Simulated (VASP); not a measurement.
# Tl3Cu (Pm-3m) in VASP: single point with PBEsol

Aim: the single point of Tl3Cu with PBEsol.

All numbers are computed with VASP 6.6.1; they aren't measurements. Logs are shortened: lines on timing, memory, paths and dates and some standing lists are left out, and cuts for length are marked.

## (1) The cell of the first run

The structure is cubic, space group Pm-3m (No. 221). The conventional cell has a = 4.569 Å, b = 4.569 Å, c = 4.569 Å, α = 90.00°, β = 90.00°, γ = 90.00°. Within 4.2 Å of Cu (site symmetry m-3m) lie 12 Tl at 3.23 Å. Within 4.2 Å of Tl (site symmetry 4/mmm) lie 4 Cu at 3.23 Å and 8 Tl at 3.23 Å.

## (2) Single point, PBEsol

Contents of INCAR:

```
SYSTEM = Tl3Cu
PREC = Accurate
ENCUT = 600
EDIFF = 1E-6
ISMEAR = 0
SIGMA = 0.1
LREAL = .False.
LASPH = .True.
NELM = 120
ALGO = Normal
ISIF = 2
LWAVE = .False.
LCHARG = .True.
GGA = PS
LELF = .True.
LVHAR = .True.
NBANDS = 33
GGA_COMPAT = .False.
```

Contents of KPOINTS:

```
regular mesh
0
Gamma
  4 4 4
  0 0 0
```

Contents of POSCAR:

```
Tl3Cu
1.0
    4.5687940569      0.0000000000      0.0000000000
    0.0000000000      4.5687940569      0.0000000000
    0.0000000000      0.0000000000      4.5687940569
Cu Tl
1 3
Direct
    0.0000000000      0.0000000000      0.0000000000
    0.0000000000      0.5000000000      0.5000000000
    0.5000000000      0.0000000000      0.5000000000
    0.5000000000      0.5000000000      0.0000000000
```

Potentials or basis: VASP PAW PBE potentials, release 64 (Cu, Tl_d).

Started as:

```bash
$ cat potpaw_PBE.64/Cu/POTCAR potpaw_PBE.64/Tl_d/POTCAR > POTCAR
$ mpirun -np 1 vasp_std > vasp.out
```

OUTCAR:

```text
SYSTEM = Tl3Cu
   PREC = Accurate
   ENCUT = 600
   EDIFF = 1E-6
   ISMEAR = 0
   LREAL = .False.
   LASPH = .True.
   NELM = 120
   ISIF = 2
   GGA = PS

 ion  position               nearest neighbor table
   1  0.000  0.000  0.000-   2 3.23   3 3.23   4 3.23   2 3.23   3 3.23   2 3.23   4 3.23   2 3.23
                             3 3.23   4 3.23   3 3.23   4 3.23
   2  0.000  0.500  0.500-   1 3.23   3 3.23   4 3.23   1 3.23   4 3.23   1 3.23   3 3.23   1 3.23
                             3 3.23   4 3.23   4 3.23   3 3.23
   3  0.500  0.000  0.500-   1 3.23   2 3.23   4 3.23   1 3.23   4 3.23   2 3.23   4 3.23   4 3.23
                             1 3.23   2 3.23   1 3.23   2 3.23
   4  0.500  0.500  0.000-   1 3.23   2 3.23   3 3.23   2 3.23   3 3.23   1 3.23   3 3.23   3 3.23
                             1 3.23   2 3.23   2 3.23   1 3.23

  LATTYP: Found a simple cubic cell.
 ALAT       =     4.5687940569

  Lattice vectors:

 A1 = (   4.5687940569,   0.0000000000,   0.0000000000)
 A2 = (   0.0000000000,   4.5687940569,   0.0000000000)
 A3 = (   0.0000000000,   0.0000000000,   4.5687940569)

Analysis of symmetry for initial positions (statically):
=====================================================================
 Subroutine PRICEL returns:
 Original cell was already a primitive cell.

 Routine SETGRP: Setting up the symmetry group for a
 simple cubic supercell.

 Subroutine GETGRP returns: Found 48 space group operations
 (whereof 48 operations were pure point group operations)
 out of a pool of 48 trial point group operations.

The static configuration has the point symmetry O_h .

Analysis of symmetry for dynamics (positions and initial velocities):
=====================================================================
 Subroutine PRICEL returns:
 Original cell was already a primitive cell.

 Routine SETGRP: Setting up the symmetry group for a
 simple cubic supercell.

 Subroutine GETGRP returns: Found 48 space group operations
 (whereof 48 operations were pure point group operations)
 out of a pool of 48 trial point group operations.

The dynamic configuration has the point symmetry O_h .

 Subroutine INISYM returns: Found 48 space group operations
 (whereof 48 operations are pure point group operations),
 and found     1 'primitive' translations

----------------------------------------------------------------------------------------

                                     Primitive cell

  volume of cell :      95.3685

  direct lattice vectors                    reciprocal lattice vectors
     4.568794057  0.000000000  0.000000000     0.218876138  0.000000000  0.000000000
     0.000000000  4.568794057  0.000000000     0.000000000  0.218876138  0.000000000
     0.000000000  0.000000000  4.568794057     0.000000000  0.000000000  0.218876138

  length of vectors
     4.568794057  4.568794057  4.568794057     0.218876138  0.218876138  0.218876138

  position of ions in fractional coordinates (direct lattice)
     0.000000000  0.000000000  0.000000000
     0.000000000  0.500000000  0.500000000
     0.500000000  0.000000000  0.500000000
     0.500000000  0.500000000  0.000000000

  ion indices of the primitive-cell ions
   primitive index   ion index
                 1           1
                 2           2
                 3           3
                 4           4

----------------------------------------------------------------------------------------

 KPOINTS: regular mesh

Automatic generation of k-mesh.
 Grid dimensions read from file:
 generate k-points for:    4    4    4

 Generating k-lattice:

  Cartesian coordinates                     Fractional coordinates (reciprocal lattice)
     0.054719035  0.000000000  0.000000000     0.250000000  0.000000000  0.000000000
     0.000000000  0.054719035  0.000000000     0.000000000  0.250000000  0.000000000
     0.000000000  0.000000000  0.054719035     0.000000000  0.000000000  0.250000000

  Length of vectors
     0.054719035  0.054719035  0.054719035

  Shift w.r.t. Gamma in fractional coordinates (k-lattice)
     0.000000000  0.000000000  0.000000000

 Subroutine IBZKPT returns following result:
 ===========================================

 Found     10 irreducible k-points:

 Following reciprocal coordinates:
            Coordinates               Weight
  0.000000  0.000000  0.000000      1.000000
  0.250000  0.000000  0.000000      6.000000
  0.500000  0.000000  0.000000      3.000000
  0.250000  0.250000  0.000000     12.000000
  0.500000  0.250000  0.000000     12.000000
  0.500000  0.500000  0.000000      3.000000
  0.250000  0.250000  0.250000      8.000000
  0.500000  0.250000  0.250000     12.000000
  0.500000  0.500000  0.250000      6.000000
  0.500000  0.500000  0.500000      1.000000
   k-points           NKPTS =     10   k-points in BZ     NKDIM =     10   number of bands    NBANDS=     33
   number of dos      NEDOS =    301   number of ions     NIONS =      4
   total plane-waves  NPLWV =  64000
   dimension x,y,z NGX =    40 NGY =   40 NGZ =   40
   dimension x,y,z NGXF=    80 NGYF=   80 NGZF=   80
   ions per type =               1   3
   NGX,Y,Z   is equivalent  to a cutoff of  14.55, 14.55, 14.55 a.u.
   NGXF,Y,Z  is equivalent  to a cutoff of  29.11, 29.11, 29.11 a.u.
 SYSTEM =  Tl3Cu
   PREC   = accura    normal or accurate (medium, high low for compatibility)
   ISTART =      0    job   : 0-new  1-cont  2-samecut
   ICHARG =      2    charge: 1-file 2-atom 10-const
   ISPIN  =      1    spin polarized calculation?
   LNONCOLLINEAR =      F non collinear calculations
   LSORBIT =      F    spin-orbit coupling
   LASPH  =      T    aspherical Exc in radial PAW
   ENCUT  =  600.0 eV  44.10 Ry    6.64 a.u.   9.13  9.13  9.13*2*pi/ulx,y,z
   NELM   =    120;   NELMIN=  2; NELMDL= -5     # of ELM steps
   EDIFF  = 0.1E-05   stopping-criterion for ELM
   LREAL  =      F    real-space projection
[... 7 lines left out ...]
   TEBEG  =    0.0;   TEEND  =   0.0 temperature during run
   PSTRESS=    0.0 pullay stress
   NELECT =      50.0000    total number of electrons
   NUPDOWN=      -1.0000    fix difference up-down
   EMIN   =  10.00;   EMAX   =-10.00  energy-range for DOS
   EFERMI =   0.00;   METHOD = LEGACY
   ISMEAR =     0;   SIGMA  =   0.10  broadening in eV -4-tet -1-fermi 0-gaus
   EFERMI_NEDOS =   21; number of points for ismear=-14 and -15
   IALGO  =     38    algorithm
   IMIX   =      4    mixing-type and parameters
     AMIX     =   0.40;   BMIX     =  1.00
     AMIX_MAG =   1.60;   BMIX_MAG =  1.00
  volume/ion in A,a.u.               =      23.84       160.89
  Fermi-wavevector in a.u.,A,eV,Ry     =   1.320069  2.494568 23.709264  1.742582
  Thomas-Fermi vector in A             =   2.449922
   LORBIT       =      0    0 simple, 1 ext, 2 COOP (PROOUT), +10 PAW based schemes
   GGA     = PS    functional components
   LHFCALC =     F    Hartree Fock is set to
   AEXX    =    0.0000 exact exchange contribution
   IVDW    =     0    specifies the selected vdW correction
   LEPSILON=     F    determine dielectric tensor
   LRPA    =     F    only Hartree local field effects (RPA)
 non-spin polarized calculation
 Gauss-broadening in eV      SIGMA  =   0.10
  energy-cutoff  :      600.00
  volume of cell :       95.37
 maximum number of plane-waves:      3218
 NGX is ok and might be reduce to    40
   NGX = 19   NGY = 19   NGZ = 19

 number of electron      50.0000011 magnetization

 Free energy of the ion-electron system (eV)
  ---------------------------------------------------
  ext. energy  EPLUGINS =         0.00000000
  ---------------------------------------------------
  free energy    TOTEN  =       -11.07645658 eV

  energy without entropy =      -11.06504552  energy(sigma->0) =      -11.07075105

 E-fermi :   6.7502     XC(G=0): -10.8383

 val. band max:        6.7324631465   @ k =   0.2500   0.2500   0.0000
 cond. band min:       6.9216753948   @ k =   0.5000   0.0000   0.0000
 fundamental gap:      0.1892122483
 Fermi energy:         6.7501597716

 k-point     1 :       0.0000    0.0000    0.0000
  band No.  band energies     occupation
      1      -5.4571      2.00000
      2      -5.3214      2.00000
      3      -5.3214      2.00000
      4      -5.3214      2.00000
      5      -4.9882      2.00000
      6      -4.9882      2.00000
[... 25 lines left out ...]
     32      12.3353      0.00000
     33      12.3353      0.00000

 k-point     2 :       0.2500    0.0000    0.0000
  band No.  band energies     occupation
      1      -5.3142      2.00000
      2      -5.2928      2.00000
      3      -5.1772      2.00000
      4      -5.1772      2.00000
      5      -4.9585      2.00000
      6      -4.8678      2.00000
[... 25 lines left out ...]
     32      12.8354      0.00000
     33      12.8354      0.00000

 k-point     3 :       0.5000    0.0000    0.0000
  band No.  band energies     occupation
      1      -5.2617      2.00000
      2      -5.1134      2.00000
      3      -4.9185      2.00000
      4      -4.8508      2.00000
      5      -4.8508      2.00000
      6      -4.7361      2.00000
[... 25 lines left out ...]
     32      14.2963      0.00000
     33      14.4424      0.00000

 k-point     4 :       0.2500    0.2500    0.0000
  band No.  band energies     occupation
      1      -5.2347      2.00000
      2      -5.2006      2.00000
      3      -5.1020      2.00000
      4      -5.0780      2.00000
      5      -4.8842      2.00000
      6      -4.7841      2.00000
[... 25 lines left out ...]
     32      12.1956      0.00000
     33      13.4619      0.00000

 k-point     5 :       0.5000    0.2500    0.0000
  band No.  band energies     occupation
      1      -5.1420      2.00000
      2      -5.0503      2.00000
      3      -4.9696      2.00000
      4      -4.8669      2.00000
      5      -4.8368      2.00000
      6      -4.7421      2.00000
[... 25 lines left out ...]
     32      12.6071      0.00000
     33      12.9049      0.00000

 k-point     6 :       0.5000    0.5000    0.0000
  band No.  band energies     occupation
      1      -5.0537      2.00000
      2      -5.0537      2.00000
      3      -4.9472      2.00000
      4      -4.8146      2.00000
      5      -4.7462      2.00000
      6      -4.7287      2.00000
[... 25 lines left out ...]
     32      11.5187      0.00000
     33      16.3774      0.00000

 k-point     7 :       0.2500    0.2500    0.2500
  band No.  band energies     occupation
      1      -5.2748      2.00000
      2      -5.0887      2.00000
      3      -5.0887      2.00000
      4      -4.9828      2.00000
      5      -4.8041      2.00000
      6      -4.7830      2.00000
[... 25 lines left out ...]
     32      13.9599      0.00000
     33      14.0724      0.00000

 k-point     8 :       0.5000    0.2500    0.2500
  band No.  band energies     occupation
      1      -5.1953      2.00000
      2      -5.0439      2.00000
      3      -4.9611      2.00000
      4      -4.9503      2.00000
      5      -4.8912      2.00000
      6      -4.8836      2.00000
[... 25 lines left out ...]
     32      13.7344      0.00000
     33      15.3361      0.00000

 k-point     9 :       0.5000    0.5000    0.2500
  band No.  band energies     occupation
      1      -5.1253      2.00000
      2      -5.1253      2.00000
      3      -5.1124      2.00000
      4      -4.9885      2.00000
      5      -4.8913      2.00000
      6      -4.8913      2.00000
[... 25 lines left out ...]
     32      14.9129      0.00000
     33      16.4012      0.00000

 k-point    10 :       0.5000    0.5000    0.5000
  band No.  band energies     occupation
      1      -5.2183      2.00000
      2      -5.2183      2.00000
      3      -5.2183      2.00000
      4      -5.0850      2.00000
      5      -4.9207      2.00000
      6      -4.9207      2.00000
[... 25 lines left out ...]
     32      17.1899      0.00000
     33      17.1910      0.00000

------------------------ aborting loop because EDIFF is reached ----------------------------------------

  FORCE on cell =-STRESS in cart. coord.  units (eV):
  Direction    XX          YY          ZZ          XY          YZ          ZX
  --------------------------------------------------------------------------------------
  -------------------------------------------------------------------------------------
  Total        0.0184527      0.0184527      0.0184527      0.0000000      0.0000000      0.0000000
  in kB        0.3100036      0.3100036      0.3100036      0.0000000      0.0000000      0.0000000
  external PRESSURE =       0.3100036 kB  Pullay stress =       0.0000000 kB

 VOLUME and BASIS-vectors are now :
 -----------------------------------------------------------------------------
  energy-cutoff  :      600.00
  volume of cell :       95.37
      direct lattice vectors                 reciprocal lattice vectors
     4.568794057  0.000000000  0.000000000     0.218876138  0.000000000  0.000000000
     0.000000000  4.568794057  0.000000000     0.000000000  0.218876138  0.000000000
     0.000000000  0.000000000  4.568794057     0.000000000  0.000000000  0.218876138

 POSITION                                       TOTAL-FORCE (eV/Angst)
 -----------------------------------------------------------------------------------
      0.00000      0.00000      0.00000         0.000000      0.000000      0.000000
      0.00000      2.28440      2.28440         0.000000      0.000000      0.000000
      2.28440      0.00000      2.28440         0.000000      0.000000      0.000000
      2.28440      2.28440      0.00000         0.000000      0.000000      0.000000
 -----------------------------------------------------------------------------------
    total drift:                               -0.000000     -0.000000     -0.000000

  FREE ENERGIE OF THE ION-ELECTRON SYSTEM (eV)
  ---------------------------------------------------
  free  energy   TOTEN  =       -11.0764565840 eV

  energy  without entropy=      -11.0650455216  energy(sigma->0) =      -11.07075105
```

Run time: 35 s. Hardware: 1 thread of Intel Xeon 8481C, shared host; peak memory 0.25 GiB.

Results:

| Quantity | Value |
| --- | --- |
| Free energy | -11.0765 eV |
| Pressure | 0.0 GPa |
| Band gap on the k mesh | zero (bands 25 and 26 overlap by 3.49 eV) |

Caveat: the PAW data sets were made with another functional, which shifts forces and pressure a little; spin-orbit coupling is left out, which moves the levels of the heavy elements.

The gap in the log of VASP goes by the Fermi energy; the results here count the filled bands.